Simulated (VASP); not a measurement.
# LiAlCl4 (F-43m) in VASP: notebook

The runs below take LiAlCl4 through single point, relaxation of cell and atoms, with PBE.

Everything below comes from runs of VASP 6.6.1. Logs are shortened: lines on timing, memory, paths and dates and some standing lists are left out, and cuts for length are marked.

## Step 1: The cell of the first run

It takes space group F-43m (No. 216, cubic). Conventional cell: a = 10.515 Å, b = 10.515 Å, c = 10.515 Å, α = 90.00°, β = 90.00°, γ = 90.00°. Within 3.2 Å of Li (site symmetry -43m) lie 4 Cl at 2.40 Å. Within 2.9 Å of Al (site symmetry -43m) lie 4 Cl at 2.15 Å. Cl (site symmetry 3m) has 1 Al at 2.15 Å and 1 Li at 2.40 Å within 2.9 Å.

## Step 2: Single point, PBE, collinear spin, zero start

Contents of INCAR:

```
ALGO = Normal ; EDIFF = 1E-6
ENCUT = 750 ; GGA = PE
GGA_COMPAT = False ; ISIF = 2
ISMEAR = 0 ; ISPIN = 2
LASPH = True ; LCHARG = False
LORBIT = 11 ; LREAL = False
LWAVE = False ; MAGMOM = 0 0 0 0 0 0
NBANDS = 30 ; NELM = 200
PREC = Accurate ; SIGMA = 0.02
```

Contents of KPOINTS:

```
k-points
0
Gamma
  4 4 4
```

Contents of POSCAR:

```
LiAlCl4
1.0
    0.0000000000      5.2572990044      5.2572990044
    5.2572990044      0.0000000000      5.2572990044
    5.2572990044      5.2572990044      0.0000000000
Li Al Cl
1 1 4
Direct
    0.0000000000      0.0000000000      0.0000000000
    0.2500000000      0.2500000000      0.2500000000
    0.1316864060      0.1316864060      0.1316864060
    0.1316864060      0.1316864060      0.6049407819
    0.1316864060      0.6049407819      0.1316864060
    0.6049407819      0.1316864060      0.1316864060
```

Potentials or basis: VASP PAW PBE potentials, release 64 (Li_sv, Al, Cl).

Run with:

```sh
> cat potpaw_PBE.64/Li_sv/POTCAR potpaw_PBE.64/Al/POTCAR potpaw_PBE.64/Cl/POTCAR > POTCAR
> mpirun -np 1 vasp_std > vasp.out
```

OUTCAR:

```text
EDIFF = 1E-6
   ENCUT = 750
   GGA = PE
   ISIF = 2
   ISMEAR = 0
   ISPIN = 2
   LASPH = True
   LORBIT = 11
   LREAL = False
   NELM = 200
   PREC = Accurate

 ion  position               nearest neighbor table
   1  0.000  0.000  0.000-   3 2.40   4 2.40   5 2.40   6 2.40
   2  0.250  0.250  0.250-   5 2.15   6 2.15   4 2.15   3 2.15
   3  0.132  0.132  0.132-   2 2.15   1 2.40
   4  0.132  0.132  0.605-   2 2.15   1 2.40
   5  0.132  0.605  0.132-   2 2.15   1 2.40
   6  0.605  0.132  0.132-   2 2.15   1 2.40

  LATTYP: Found a face centered cubic cell.
 ALAT       =    10.5145980088

  Lattice vectors:

 A1 = (   0.0000000000,   5.2572990044,   5.2572990044)
 A2 = (   5.2572990044,   0.0000000000,   5.2572990044)
 A3 = (   5.2572990044,   5.2572990044,   0.0000000000)

Analysis of symmetry for initial positions (statically):
=====================================================================
 Subroutine PRICEL returns:
 Original cell was already a primitive cell.

 Routine SETGRP: Setting up the symmetry group for a
 face centered cubic supercell.

 Subroutine GETGRP returns: Found 24 space group operations
 (whereof 24 operations were pure point group operations)
 out of a pool of 48 trial point group operations.

The static configuration has the point symmetry T_d .

Analysis of symmetry for dynamics (positions and initial velocities):
=====================================================================
 Subroutine PRICEL returns:
 Original cell was already a primitive cell.

 Routine SETGRP: Setting up the symmetry group for a
 face centered cubic supercell.

 Subroutine GETGRP returns: Found 24 space group operations
 (whereof 24 operations were pure point group operations)
 out of a pool of 48 trial point group operations.

The dynamic configuration has the point symmetry T_d .

Analysis of structural, dynamic, and magnetic symmetry:
=====================================================================
 Subroutine PRICEL returns:
 Original cell was already a primitive cell.

 Routine SETGRP: Setting up the symmetry group for a
 face centered cubic supercell.

 Subroutine GETGRP returns: Found 24 space group operations
 (whereof 24 operations were pure point group operations)
 out of a pool of 48 trial point group operations.

The overall configuration has the point symmetry T_d .

 Subroutine INISYM returns: Found 24 space group operations
 (whereof 24 operations are pure point group operations),
 and found     1 'primitive' translations

----------------------------------------------------------------------------------------

                                     Primitive cell

  volume of cell :     290.6150

  direct lattice vectors                    reciprocal lattice vectors
     0.000000000  5.257299004  5.257299004    -0.095105871  0.095105871  0.095105871
     5.257299004  0.000000000  5.257299004     0.095105871 -0.095105871  0.095105871
     5.257299004  5.257299004  0.000000000     0.095105871  0.095105871 -0.095105871

  length of vectors
     7.434943553  7.434943553  7.434943553     0.164728200  0.164728200  0.164728200

  position of ions in fractional coordinates (direct lattice)
     0.000000000  0.000000000  0.000000000
     0.250000000  0.250000000  0.250000000
     0.131686406  0.131686406  0.131686406
     0.131686406  0.131686406  0.604940782
     0.131686406  0.604940782  0.131686406
     0.604940782  0.131686406  0.131686406

  ion indices of the primitive-cell ions
   primitive index   ion index
                 1           1
                 2           2
                 3           3
                 4           4
                 5           5
                 6           6

----------------------------------------------------------------------------------------

 KPOINTS: k-points
[... 26 lines left out ...]
  0.250000  0.000000  0.000000      8.000000
  0.500000  0.000000  0.000000      4.000000
  0.250000  0.250000  0.000000      6.000000
  0.500000  0.250000  0.000000     24.000000
 -0.250000  0.250000  0.000000     12.000000
  0.500000  0.500000  0.000000      3.000000
 -0.250000  0.500000  0.250000      6.000000
   k-points           NKPTS =      8   k-points in BZ     NKDIM =      8   number of bands    NBANDS=     30
   number of dos      NEDOS =    301   number of ions     NIONS =      6
   total plane-waves  NPLWV = 343000
   dimension x,y,z NGX =    70 NGY =   70 NGZ =   70
   dimension x,y,z NGXF=   140 NGYF=  140 NGZF=  140
   ions per type =               1   1   4
   NGX,Y,Z   is equivalent  to a cutoff of  15.65, 15.65, 15.65 a.u.
   NGXF,Y,Z  is equivalent  to a cutoff of  31.30, 31.30, 31.30 a.u.
 SYSTEM =  unknown system
   PREC   = accura    normal or accurate (medium, high low for compatibility)
   ISTART =      0    job   : 0-new  1-cont  2-samecut
   ICHARG =      2    charge: 1-file 2-atom 10-const
   ISPIN  =      2    spin polarized calculation?
   LNONCOLLINEAR =      F non collinear calculations
   LSORBIT =      F    spin-orbit coupling
   LASPH  =      T    aspherical Exc in radial PAW
   ENCUT  =  750.0 eV  55.12 Ry    7.42 a.u.  16.60 16.60 16.60*2*pi/ulx,y,z
   NELM   =    200;   NELMIN=  2; NELMDL= -5     # of ELM steps
   EDIFF  = 0.1E-05   stopping-criterion for ELM
   LREAL  =      F    real-space projection
   EDIFFG = 0.1E-04   stopping-criterion for IOM
   NSW    =      0    number of steps for IOM
   IBRION =     -1    ionic relax: 0-MD 1-quasi-New 2-CG
   NFREE  =      0    steps in history (QN), initial steepest desc. (CG)
   ISIF   =      2    stress and relaxation
   ISYM   =      2    0-nonsym 1-usesym 2-fastsym
   POTIM  = 0.5000    time-step for ionic-motion
   TEBEG  =    0.0;   TEEND  =   0.0 temperature during run
   PSTRESS=    0.0 pullay stress
   NELECT =      34.0000    total number of electrons
   NUPDOWN=      -1.0000    fix difference up-down
   EMIN   =  10.00;   EMAX   =-10.00  energy-range for DOS
   EFERMI =   0.00;   METHOD = LEGACY
   ISMEAR =     0;   SIGMA  =   0.02  broadening in eV -4-tet -1-fermi 0-gaus
   EFERMI_NEDOS =   21; number of points for ismear=-14 and -15
   IALGO  =     38    algorithm
   IMIX   =      4    mixing-type and parameters
     AMIX     =   0.40;   BMIX     =  1.00
     AMIX_MAG =   1.60;   BMIX_MAG =  1.00
  volume/ion in A,a.u.               =      48.44       326.86
  Fermi-wavevector in a.u.,A,eV,Ry     =   0.800685  1.513076  8.722651  0.641097
  Thomas-Fermi vector in A             =   1.908028
   LORBIT       =     11    0 simple, 1 ext, 2 COOP (PROOUT), +10 PAW based schemes
   GGA     = PE    functional components
   LHFCALC =     F    Hartree Fock is set to
   AEXX    =    0.0000 exact exchange contribution
   IVDW    =     0    specifies the selected vdW correction
   LEPSILON=     F    determine dielectric tensor
   LRPA    =     F    only Hartree local field effects (RPA)
 spin polarized calculation
 Gauss-broadening in eV      SIGMA  =   0.02
  energy-cutoff  :      750.00
  volume of cell :      290.62
 maximum number of plane-waves:     13600
 NGX is ok and might be reduce to    70
   NGX = 33   NGY = 33   NGZ = 33

 number of electron      33.9999999 magnetization      -0.0000000

 number of electron      33.9999999 magnetization       0.0000000

 Free energy of the ion-electron system (eV)
  ---------------------------------------------------
  ext. energy  EPLUGINS =         0.00000000
  ---------------------------------------------------
  free energy    TOTEN  =       -22.58944441 eV

  energy without entropy =      -22.58944441  energy(sigma->0) =      -22.58944441

 E-fermi :  -4.1455     XC(G=0):  -4.9976

 val. band max:       -4.3007508640   @ k =   0.5000   0.0000   0.0000
 cond. band min:       1.1123836265   @ k =   0.0000   0.0000   0.0000
 fundamental gap:      5.4131344906
 Fermi energy:        -4.1454643154

 spin component 1

 k-point     1 :       0.0000    0.0000    0.0000
  band No.  band energies     occupation
      1     -48.3160      1.00000
      2     -17.6944      1.00000
      3     -17.1258      1.00000
      4     -17.1258      1.00000
      5     -17.1258      1.00000
      6      -8.7579      1.00000
[... 245 lines left out ...]
     28       5.6848      0.00000
     29       5.8927      0.00000
 Fermi energy:        -4.1454643154

 spin component 2

 k-point     1 :       0.0000    0.0000    0.0000
  band No.  band energies     occupation
      1     -48.3160      1.00000
      2     -17.6944      1.00000
      3     -17.1258      1.00000
      4     -17.1258      1.00000
      5     -17.1258      1.00000
      6      -8.7579      1.00000
[... 245 lines left out ...]
     28       5.6848      0.00000
     29       5.8927      0.00000
 [bands above 29 left out]

------------------------ aborting loop because EDIFF is reached ----------------------------------------

  FORCE on cell =-STRESS in cart. coord.  units (eV):
  Direction    XX          YY          ZZ          XY          YZ          ZX
  --------------------------------------------------------------------------------------
  -------------------------------------------------------------------------------------
  Total       -0.0671209     -0.0671209     -0.0671209     -0.0000000     -0.0000000     -0.0000000
  in kB       -0.3700416     -0.3700416     -0.3700416     -0.0000000     -0.0000000     -0.0000000
  external PRESSURE =      -0.3700416 kB  Pullay stress =       0.0000000 kB

 VOLUME and BASIS-vectors are now :
 -----------------------------------------------------------------------------
  energy-cutoff  :      750.00
  volume of cell :      290.62
      direct lattice vectors                 reciprocal lattice vectors
     0.000000000  5.257299004  5.257299004    -0.095105871  0.095105871  0.095105871
     5.257299004  0.000000000  5.257299004     0.095105871 -0.095105871  0.095105871
     5.257299004  5.257299004  0.000000000     0.095105871  0.095105871 -0.095105871

 POSITION                                       TOTAL-FORCE (eV/Angst)
 -----------------------------------------------------------------------------------
      0.00000      0.00000      0.00000        -0.000000     -0.000000     -0.000000
      2.62865      2.62865      2.62865        -0.000000     -0.000000     -0.000000
      1.38463      1.38463      1.38463         0.011520      0.011520      0.011520
      3.87267      3.87267      1.38463        -0.011520     -0.011520      0.011520
      3.87267      1.38463      3.87267        -0.011520      0.011520     -0.011520
      1.38463      3.87267      3.87267         0.011520     -0.011520     -0.011520
 -----------------------------------------------------------------------------------
    total drift:                                0.000001      0.000001      0.000001

  FREE ENERGIE OF THE ION-ELECTRON SYSTEM (eV)
  ---------------------------------------------------
  free  energy   TOTEN  =       -22.5894444147 eV

  energy  without entropy=      -22.5894444147  energy(sigma->0) =      -22.58944441

 total charge

# of ion       s       p       d       tot
------------------------------------------
    1        2.006   0.032   0.000   2.038
    2        0.341   0.359   0.000   0.700
    3        1.588   3.595   0.000   5.184
    4        1.588   3.595   0.000   5.184
    5        1.588   3.595   0.000   5.184
    6        1.588   3.595   0.000   5.184
--------------------------------------------------
tot          8.701  14.772   0.000  23.473

 magnetization (x)

# of ion       s       p       d       tot
------------------------------------------
    1       -0.000  -0.000   0.000  -0.000
    2       -0.000  -0.000   0.000  -0.000
    3       -0.000  -0.000   0.000  -0.000
    4       -0.000  -0.000   0.000  -0.000
    5       -0.000  -0.000   0.000  -0.000
    6       -0.000  -0.000   0.000  -0.000
--------------------------------------------------
tot         -0.000  -0.000   0.000  -0.000
```

Wall time 12 min (1 thread of AMD EPYC, shared host); peak memory 0.97 GiB.

What came out:

```yaml
Free_energy: -22.5894 eV
Pressure: 0.0 GPa
Largest_force: 0.020 eV/Å
Band_gap_on_the_k_mesh: 5.41 eV
Net_moment: 0.00 μB per cell
Valence_electrons_inside_the_program's_atomic_spheres: Li 2.04; Al 0.70; Cl 5.18
```

Forces on the atoms (eV/Å):
```
Li   0.000  0.000  0.000
Al   0.000  0.000  0.000
Cl   0.012  0.012  0.012
Cl  -0.012 -0.012  0.012
Cl  -0.012  0.012 -0.012
Cl   0.012 -0.012 -0.012
```

## Step 3: Relaxation of cell and atoms, PBE

This run uses another cell than the first one, of 47.05 Å³/atom.

Contents of INCAR:

```
PREC = Accurate
ENCUT = 750
EDIFF = 1E-7
ISMEAR = 0
SIGMA = 0.02
LREAL = F
LASPH = T
NELM = 120
ALGO = Normal
ISIF = 3
LWAVE = F
LCHARG = F
GGA = PE
IBRION = 2
NSW = 100
EDIFFG = -0.01
GGA_COMPAT = F
NELMIN = 4
```

Contents of KPOINTS:

```
regular mesh
0
Gamma
  4 4 4
```

Contents of POSCAR:

```
LiAlCl4
1.0
    0.0000000000      5.2065067103      5.2065067103
    5.2065067103      0.0000000000      5.2065067103
    5.2065067103      5.2065067103      0.0000000000
Li Al Cl
1 1 4
Direct
    0.0000000000      0.0000000000      0.0000000000
    0.2500000000      0.2500000000      0.2500000000
    0.1307994893      0.1307994893      0.1307994893
    0.1307994893      0.1307994893      0.6076015322
    0.1307994893      0.6076015322      0.1307994893
    0.6076015322      0.1307994893      0.1307994893
```

Potentials or basis: VASP PAW PBE potentials, release 64 (Li_sv, Al, Cl).

Run with:

```sh
> cat potpaw_PBE.64/Li_sv/POTCAR potpaw_PBE.64/Al/POTCAR potpaw_PBE.64/Cl/POTCAR > POTCAR
> mpirun -np 1 vasp_std > vasp.out
```

Wall time 16 min (1 thread of AMD EPYC, shared host); peak memory 0.76 GiB.

The run converged. Its results:

| Item | Value |
| --- | --- |
| Free energy | -22.5889 eV |
| Relaxed volume | 48.36 Å³/atom |
| Relaxed cell | a = 7.431 Å, b = 7.431 Å, c = 7.431 Å, α = 60.00°, β = 60.00°, γ = 60.00° |
| Space group after relaxing (to 0.1 Å) | F-43m (No. 216) |
| Energy gained by relaxing | 1.1 meV/atom |
| Ionic steps | 5 |
| Pressure after relaxing | 0.0 GPa |
| Band gap on the k mesh | 5.42 eV |

Step by step:
```
step  energy change (eV)  largest force (eV/Å)  pressure (GPa)  volume (Å³)
   1              0.0000                0.0415            0.23       282.27
   2             -0.0032                0.0906            0.07       285.07
   3             -0.0040                0.1331           -0.06       287.55
   4             -0.0061                0.0689           -0.03       288.80
   5             -0.0069                0.0009            0.00       290.13
```

Final structure:
```
CELL_PARAMETERS angstrom
0.00000 5.25440 5.25440
5.25440 0.00000 5.25440
5.25440 5.25440 0.00000
ATOMIC_POSITIONS crystal
Li 0.00000 0.00000 0.00000
Al 0.25000 0.25000 0.25000
Cl 0.13170 0.13170 0.13170
Cl 0.13170 0.13170 0.60489
Cl 0.13170 0.60489 0.13170
Cl 0.60489 0.13170 0.13170
```

Levels at points of the mesh, in eV from the valence-band top:
| k point | band 15 | band 16 | band 17 | band 18 | band 19 | band 20 |
| --- | --- | --- | --- | --- | --- | --- |
| (0.00, 0.00, 0.00) | 0.00 | 0.00 | 0.00 | 5.42 | 6.83 | 7.15 |
| (0.50, 0.00, 0.00) | -0.24 | -0.24 | 0.00 | 6.06 | 7.58 | 7.72 |
| (0.50, 0.50, 0.00) | -0.29 | -0.16 | -0.16 | 6.49 | 7.35 | 7.99 |

(Continued in part 2 of 2.)
